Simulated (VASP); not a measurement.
# TiAg (P4/nmm) in VASP: notebook

Runs on TiAg. Level: PBEsol. Tasks: single point.

Program: VASP 6.6.1. These are calculated values, not measurements. Logs are shortened: lines on timing, memory, paths and dates and some standing lists are left out, and cuts for length are marked.

## 1. The cell of the first run

It takes space group P4/nmm (No. 129, tetragonal). Conventional cell: a = 2.875 Å, b = 2.875 Å, c = 8.039 Å, α = 90.00°, β = 90.00°, γ = 90.00°. Within 3.6 Å of Ti (site symmetry 4mm) lie 8 Ti at 2.77 to 2.88 Å and 4 Ag at 2.89 Å. Within 4.2 Å of Ag (site symmetry 4mm) lie 12 Ag at 2.88 to 4.07 Å and 6 Ti at 2.89 to 4.10 Å.

## 2. Single point, PBEsol

The input, INCAR:

```
  PREC = Accurate
  ENCUT = 520
  EDIFF = 1E-7
  ISMEAR = -1
  SIGMA = 0.05
  LREAL = F
  LASPH = T
  NELM = 100
  ALGO = Normal
  ISIF = 2
  LWAVE = F
  LCHARG = F
  GGA = PS
  NBANDS = 31
```

The input, KPOINTS:

```
regular mesh
0
Gamma
  12 12 5
```

The input, POSCAR:

```
TiAg
1.0
    2.8754520962      0.0000000000      0.0000000000
    0.0000000000      2.8754520962      0.0000000000
    0.0000000000      0.0000000000      8.0392489805
Ti Ag
2 2
Direct
    0.0000000000      0.5000000000      0.8831502335
    0.5000000000      0.0000000000      0.1168497665
    0.0000000000      0.5000000000      0.3730322232
    0.5000000000      0.0000000000      0.6269677768
```

Potentials or basis: VASP PAW PBE potentials, release 64 (Ti_sv, Ag).

Launch:

```bash
$ cat potpaw_PBE.64/Ti_sv/POTCAR potpaw_PBE.64/Ag/POTCAR > POTCAR
$ mpirun -np 1 vasp_std > vasp.out
```

OUTCAR:

```text
PREC = Accurate
   ENCUT = 520
   EDIFF = 1E-7
   ISMEAR = -1
   LREAL = F
   LASPH = T
   NELM = 100
   ISIF = 2
   GGA = PS

 ion  position               nearest neighbor table
   1  0.000  0.500  0.883-   2 2.77   2 2.77   2 2.77   2 2.77   4 2.89   4 2.89   4 2.89   4 2.89

   2  0.500  0.000  0.117-   1 2.77   1 2.77   1 2.77   1 2.77   3 2.89   3 2.89   3 2.89   3 2.89

   3  0.000  0.500  0.373-   4 2.88   4 2.88   4 2.88   4 2.88   2 2.89   2 2.89   2 2.89   2 2.89

   4  0.500  0.000  0.627-   3 2.88   3 2.88   3 2.88   3 2.88   1 2.89   1 2.89   1 2.89   1 2.89

  LATTYP: Found a simple tetragonal cell.
 ALAT       =     2.8754520962
 C/A-ratio  =     2.7958208697

  Lattice vectors:

 A1 = (   2.8754520962,   0.0000000000,   0.0000000000)
 A2 = (   0.0000000000,   2.8754520962,   0.0000000000)
 A3 = (   0.0000000000,   0.0000000000,   8.0392489805)

Analysis of symmetry for initial positions (statically):
=====================================================================
 Subroutine PRICEL returns:
 Original cell was already a primitive cell.

 Routine SETGRP: Setting up the symmetry group for a
 simple tetragonal supercell.

 Subroutine GETGRP returns: Found 16 space group operations
 (whereof  8 operations were pure point group operations)
 out of a pool of 16 trial point group operations.

The static configuration has the point symmetry D_2d.
 The point group associated with its full space group is D_4h.

Analysis of symmetry for dynamics (positions and initial velocities):
=====================================================================
 Subroutine PRICEL returns:
 Original cell was already a primitive cell.

 Routine SETGRP: Setting up the symmetry group for a
 simple tetragonal supercell.

 Subroutine GETGRP returns: Found 16 space group operations
 (whereof  8 operations were pure point group operations)
 out of a pool of 16 trial point group operations.

The dynamic configuration has the point symmetry D_2d.
 The point group associated with its full space group is D_4h.

 Subroutine INISYM returns: Found 16 space group operations
 (whereof  8 operations are pure point group operations),
 and found     1 'primitive' translations

----------------------------------------------------------------------------------------

                                     Primitive cell

  volume of cell :      66.4703

  direct lattice vectors                    reciprocal lattice vectors
     2.875452096  0.000000000  0.000000000     0.347771400  0.000000000  0.000000000
     0.000000000  2.875452096  0.000000000     0.000000000  0.347771400  0.000000000
     0.000000000  0.000000000  8.039248981     0.000000000  0.000000000  0.124389729

  length of vectors
     2.875452096  2.875452096  8.039248981     0.347771400  0.347771400  0.124389729

  position of ions in fractional coordinates (direct lattice)
     0.000000000  0.500000000  0.883150233
     0.500000000  0.000000000  0.116849767
     0.000000000  0.500000000  0.373032223
     0.500000000  0.000000000  0.626967777

  ion indices of the primitive-cell ions
   primitive index   ion index
                 1           1
                 2           2
                 3           3
                 4           4

----------------------------------------------------------------------------------------

 KPOINTS: regular mesh

Automatic generation of k-mesh.
 Grid dimensions read from file:
 generate k-points for:   12   12    5

 Generating k-lattice:

  Cartesian coordinates                     Fractional coordinates (reciprocal lattice)
     0.028980950  0.000000000  0.000000000     0.083333333  0.000000000  0.000000000
     0.000000000  0.028980950  0.000000000     0.000000000  0.083333333  0.000000000
     0.000000000  0.000000000  0.024877946     0.000000000  0.000000000  0.200000000

  Length of vectors
     0.028980950  0.028980950  0.024877946

  Shift w.r.t. Gamma in fractional coordinates (k-lattice)
     0.000000000  0.000000000  0.000000000

 Subroutine IBZKPT returns following result:
 ===========================================

 Found     84 irreducible k-points:

 Following reciprocal coordinates:
            Coordinates               Weight
  0.000000  0.000000  0.000000      1.000000
  0.083333  0.000000  0.000000      4.000000
  0.166667  0.000000  0.000000      4.000000
  0.250000  0.000000  0.000000      4.000000
  0.333333  0.000000  0.000000      4.000000
  0.416667  0.000000  0.000000      4.000000
[... 16 lines left out ...]
  0.333333  0.333333  0.000000      4.000000
  0.416667  0.333333  0.000000      8.000000
 [... further k-points ...]
   k-points           NKPTS =     84   k-points in BZ     NKDIM =     84   number of bands    NBANDS=     31
   number of dos      NEDOS =    301   number of ions     NIONS =      4
   total plane-waves  NPLWV =  34560
   dimension x,y,z NGX =    24 NGY =   24 NGZ =   60
   dimension x,y,z NGXF=    48 NGYF=   48 NGZF=  120
   ions per type =               2   2
   NGX,Y,Z   is equivalent  to a cutoff of  13.88, 13.88, 12.41 a.u.
   NGXF,Y,Z  is equivalent  to a cutoff of  27.75, 27.75, 24.82 a.u.
 SYSTEM =  unknown system
   PREC   = accura    normal or accurate (medium, high low for compatibility)
   ISTART =      0    job   : 0-new  1-cont  2-samecut
   ICHARG =      2    charge: 1-file 2-atom 10-const
   ISPIN  =      1    spin polarized calculation?
   LNONCOLLINEAR =      F non collinear calculations
   LSORBIT =      F    spin-orbit coupling
   LASPH  =      T    aspherical Exc in radial PAW
   ENCUT  =  520.0 eV  38.22 Ry    6.18 a.u.   5.35  5.35 14.95*2*pi/ulx,y,z
   NELM   =    100;   NELMIN=  2; NELMDL= -5     # of ELM steps
   EDIFF  = 0.1E-06   stopping-criterion for ELM
   LREAL  =      F    real-space projection
   EDIFFG = 0.1E-05   stopping-criterion for IOM
   NSW    =      0    number of steps for IOM
   IBRION =     -1    ionic relax: 0-MD 1-quasi-New 2-CG
   NFREE  =      0    steps in history (QN), initial steepest desc. (CG)
   ISIF   =      2    stress and relaxation
   ISYM   =      2    0-nonsym 1-usesym 2-fastsym
   POTIM  = 0.5000    time-step for ionic-motion
   TEBEG  =    0.0;   TEEND  =   0.0 temperature during run
   PSTRESS=    0.0 pullay stress
   NELECT =      46.0000    total number of electrons
   NUPDOWN=      -1.0000    fix difference up-down
   EMIN   =  10.00;   EMAX   =-10.00  energy-range for DOS
   EFERMI =   0.00;   METHOD = LEGACY
   ISMEAR =    -1;   SIGMA  =   0.05  broadening in eV -4-tet -1-fermi 0-gaus
   EFERMI_NEDOS =   21; number of points for ismear=-14 and -15
   IALGO  =     38    algorithm
   IMIX   =      4    mixing-type and parameters
     AMIX     =   0.40;   BMIX     =  1.00
     AMIX_MAG =   1.60;   BMIX_MAG =  1.00
  volume/ion in A,a.u.               =      16.62       112.14
  Fermi-wavevector in a.u.,A,eV,Ry     =   1.448054  2.736426 28.529531  2.096861
  Thomas-Fermi vector in A             =   2.565939
   LORBIT       =      0    0 simple, 1 ext, 2 COOP (PROOUT), +10 PAW based schemes
   GGA     = PS    functional components
   LHFCALC =     F    Hartree Fock is set to
   AEXX    =    0.0000 exact exchange contribution
   IVDW    =     0    specifies the selected vdW correction
   LEPSILON=     F    determine dielectric tensor
   LRPA    =     F    only Hartree local field effects (RPA)
 non-spin polarized calculation
  energy-cutoff  :      520.00
  volume of cell :       66.47
 maximum number of plane-waves:      1813
 NGX is ok and might be reduce to    24
   NGX = 11   NGY = 11   NGZ = 29

 number of electron      46.0000001 magnetization

 Free energy of the ion-electron system (eV)
  ---------------------------------------------------
  ext. energy  EPLUGINS =         0.00000000
  ---------------------------------------------------
  free energy    TOTEN  =       -23.62864954 eV

  energy without entropy =      -23.61482572  energy(sigma->0) =      -23.62173763

 E-fermi :   8.7297     XC(G=0): -12.2108

 val. band max:        8.7265605485   @ k =   0.4167   0.0833   0.0000
 cond. band min:       8.7419363069   @ k =   0.4167   0.0833   0.0000
 fundamental gap:      0.0153757583
 Fermi energy:         8.7296534543

 k-point     1 :       0.0000    0.0000    0.0000
  band No.  band energies     occupation
      1     -47.9130      2.00000
      2     -47.7712      2.00000
      3     -24.3987      2.00000
      4     -24.0847      2.00000
      5     -24.0847      2.00000
      6     -23.9705      2.00000
[... 23 lines left out ...]
     30      11.7553      0.00000
     31      11.7553      0.00000

 k-point     2 :       0.0833    0.0000    0.0000
  band No.  band energies     occupation
      1     -47.9075      2.00000
      2     -47.7704      2.00000
      3     -24.3948      2.00000
      4     -24.1290      2.00000
      5     -24.0790      2.00000
      6     -23.9543      2.00000
[... 23 lines left out ...]
     30      11.8429      0.00000
     31      11.9603      0.00000

 k-point     3 :       0.1667    0.0000    0.0000
  band No.  band energies     occupation
      1     -47.8918      2.00000
      2     -47.7687      2.00000
      3     -24.3880      2.00000
      4     -24.2223      2.00000
      5     -24.0626      2.00000
      6     -23.9716      2.00000
[... 23 lines left out ...]
     30      11.7518      0.00000
     31      11.9519      0.00000

 k-point     4 :       0.2500    0.0000    0.0000
  band No.  band energies     occupation
      1     -47.8687      2.00000
      2     -47.7680      2.00000
      3     -24.3945      2.00000
      4     -24.3294      2.00000
      5     -24.0379      2.00000
      6     -24.0368      2.00000
[... 635 lines left out ...]
     30      12.1683      0.00000
     31      13.4794      0.00000

 k-point    23 :       0.3333    0.3333    0.0000
  band No.  band energies     occupation
      1     -47.7895      2.00000
      2     -47.7536      2.00000
      3     -24.4200      2.00000
      4     -24.3944      2.00000
      5     -24.2494      2.00000
      6     -24.1033      2.00000
[... 23 lines left out ...]
     30      12.6390      0.00000
     31      13.1281      0.00000

 k-point    24 :       0.4167    0.3333    0.0000
  band No.  band energies     occupation
      1     -47.7723      2.00000
      2     -47.7537      2.00000
      3     -24.4514      2.00000
      4     -24.4427      2.00000
      5     -24.2205      2.00000
      6     -24.1378      2.00000
[... 23 lines left out ...]
     30      12.8298      0.00000
     31      13.4158      0.00000

 [... further k-points ...]
[... 5 lines left out ...]
  --------------------------------------------------------------------------------------
  -------------------------------------------------------------------------------------
  Total       -0.0909549     -0.0909549     -0.0757981      0.0000000      0.0000000      0.0000000
  in kB       -2.1923461     -2.1923461     -1.8270101      0.0000000      0.0000000      0.0000000
  external PRESSURE =      -2.0705674 kB  Pullay stress =       0.0000000 kB

 VOLUME and BASIS-vectors are now :
 -----------------------------------------------------------------------------
  energy-cutoff  :      520.00
  volume of cell :       66.47
      direct lattice vectors                 reciprocal lattice vectors
     2.875452096  0.000000000  0.000000000     0.347771400  0.000000000  0.000000000
     0.000000000  2.875452096  0.000000000     0.000000000  0.347771400  0.000000000
     0.000000000  0.000000000  8.039248981     0.000000000  0.000000000  0.124389729

 POSITION                                       TOTAL-FORCE (eV/Angst)
 -----------------------------------------------------------------------------------
      0.00000      1.43773      7.09986        -0.000000     -0.000000      0.013190
      1.43773      0.00000      0.93938         0.000000     -0.000000     -0.013190
      0.00000      1.43773      2.99890         0.000000      0.000000      0.005507
      1.43773      0.00000      5.04035        -0.000000     -0.000000     -0.005507
 -----------------------------------------------------------------------------------
    total drift:                                0.000000      0.000000     -0.000000

  FREE ENERGIE OF THE ION-ELECTRON SYSTEM (eV)
  ---------------------------------------------------
  free  energy   TOTEN  =       -23.6286495368 eV

  energy  without entropy=      -23.6148257238  energy(sigma->0) =      -23.62173763
```

It took 90 s on 1 thread of Intel Xeon Platinum 8488C (Sapphire Rapids), shared host; peak memory 0.27 GiB.

What came out:

* Free energy: -23.6286 eV
* Pressure: -0.2 GPa
* Largest force: 0.013 eV/Å
* Band gap on the k mesh: zero (bands 23 and 24 overlap by 2.04 eV)

Forces in eV/Å, atoms in the order of the input:
```
Ti   0.000  0.000  0.013
Ti   0.000  0.000 -0.013
Ag   0.000  0.000  0.006
Ag   0.000  0.000 -0.006
```

Caveat: the PAW data sets were made with another functional, which shifts forces and pressure a little.

## 3. Single point, PBEsol

The input, INCAR:

```
SYSTEM = TiAg
PREC = Accurate ; ENCUT = 520
EDIFF = 1E-7 ; ISMEAR = -1
SIGMA = 0.05 ; LREAL = .FALSE.
LASPH = .TRUE. ; NELM = 100
ALGO = Normal ; ISIF = 2
LWAVE = .FALSE. ; LCHARG = .FALSE.
GGA = PS ; NBANDS = 31
```

The input, KPOINTS:

```
Automatic mesh
0
G
  12 12 5
  0 0 0
```

POSCAR is that of step 2.

Potentials or basis: VASP PAW PBE potentials, release 64 (Ti_sv, Ag).

Launch:

```bash
$ cat potpaw_PBE.64/Ti_sv/POTCAR potpaw_PBE.64/Ag/POTCAR > POTCAR
$ mpirun -np 1 vasp_std > vasp.out
```

Wall time 1.8 min (1 thread of Intel Xeon Platinum 8488C (Sapphire Rapids), shared host); peak memory 0.28 GiB.

Results (log left out):

- Free energy: -23.6286 eV
- Pressure: -0.2 GPa
- Largest force: 0.013 eV/Å
- Band gap on the k mesh: zero (bands 23 and 24 overlap by 2.04 eV)

Forces on the atoms (eV/Å):
```
Ti   0.000  0.000  0.013
Ti   0.000  0.000 -0.013
Ag   0.000  0.000  0.006
Ag   0.000  0.000 -0.006
```

Levels at points of the mesh, in eV from the Fermi level:
| k point | band 21 | band 22 | band 23 | band 24 | band 25 | band 26 |
| --- | --- | --- | --- | --- | --- | --- |
| (0.00, 0.00, 0.00) | -3.50 | -1.52 | -1.00 | 0.20 | 1.26 | 1.26 |
| (0.50, 0.00, 0.00) | -0.98 | -0.98 | -0.08 | -0.08 | 0.45 | 0.45 |
| (0.50, 0.50, 0.00) | -1.26 | -1.26 | 1.69 | 1.69 | 1.99 | 1.99 |

Caveat: the PAW data sets were made with another functional, which shifts forces and pressure a little.
